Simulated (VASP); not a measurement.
Calculation: PBEsol GGA, VASP's PBE PAW potentials (set 64) (plane waves; VASP).

VASP input:

File POSCAR:
```
Cr3GaN
1
    3.8292000000     0.0000000000     0.0000000000
    0.0000000000     3.8292000000     0.0000000000
    0.0000000000     0.0000000000     3.8292000000
Cr Ga N
3 1 1
Direct
  0.5000000000   0.0000000000   0.5000000000
  0.0000000000   0.5000000000   0.5000000000
  0.5000000000   0.5000000000   0.0000000000
  0.0000000000   0.0000000000   0.0000000000
  0.5000000000   0.5000000000   0.5000000000
```

### INCAR
```
! general
SYSTEM  = Cr3GaN
PREC    = Accurate
ENCUT   = 400   ! plane-wave cut-off (eV)
LREAL   = F   ! projection in real space or not
LASPH   = T   ! aspherical one-centre terms

! electronic loop
EDIFF   = 1E-6   ! SCF stop (eV)
NELM    = 100   ! most electronic steps
ALGO    = Normal   ! blocked Davidson
LMAXMIX = 4   ! l cut-off of mixed one-centre charges

! smearing
ISMEAR  = 0   ! Gaussian
SIGMA   = 0.136

! functional
GGA     = PS   ! PBEsol

! spin
ISPIN   = 2   ! spin-polarised

! ions
ISIF    = 2   ! forces and stress, cell fixed

! output
LWAVE   = F
LCHARG  = F
LORBIT  = 11
```

**KPOINTS**
```
Automatic mesh
0
Gamma
5 5 5
0 0 0
```

POTCAR, in this order: Cr_pv Ga_d N (PBE.64 set). Program: vasp_std. The INCAR's line for the spin-polarised start is left out here.

At this cut-off the stress carries a Pulay error, which pulls relaxed volumes low. Gaps are read on the run's mesh, which can miss a band edge. The run has a spin-polarised start. Other spin orders were not tried in this run.

### Question
What does the run give for the energy per atom (σ→0), cell moment, pressure, band gap (on the k-mesh)?

### Answer

```
Item                                                        Result
------------------------  ----------------------------------------
energy per atom (σ→0)                               -8.880 eV/atom
cell moment                                                0.00 μB
band gap (on the k-mesh)  none (metal, semimetal or under 0.01 eV)
pressure                                                -12.21 GPa
```

File OSZICAR:
```
...
DAV:  10    -0.443677072698E+02   -0.32415E-01   -0.46922E-02  1745   0.140E+00    0.177E+00
DAV:  11    -0.444136487551E+02   -0.45941E-01   -0.74292E-02  1815   0.172E+00    0.281E-01
DAV:  12    -0.444157890161E+02   -0.21403E-02   -0.83618E-03  1885   0.526E-01    0.166E-01
DAV:  13    -0.444158732902E+02   -0.84274E-04   -0.54019E-04  2252   0.120E-01    0.827E-02
DAV:  14    -0.444158791304E+02   -0.58402E-05   -0.39276E-05  1899   0.472E-02    0.435E-02
DAV:  15    -0.444158831372E+02   -0.40068E-05   -0.99806E-06  1658   0.218E-02    0.188E-02
DAV:  16    -0.444158838274E+02   -0.69022E-06   -0.21530E-06  1266   0.104E-02
   1 F= -.44415884E+02 E0= -.44400123E+02  d E =-.315216E-01  mag=     0.0014
```

The structure comes from a computed database's Cr3GaN entry (Pm-3m); how it stands against other phases isn't given here. The cell was not relaxed at this level. The k-mesh is coarse (spacing up to 0.33 per Å, 2π included), so the numbers may not be converged in it. The run is one of a series of settings (KPOINTS 5×5×5 Γ-centred mesh against the base run), some of them coarse on purpose.
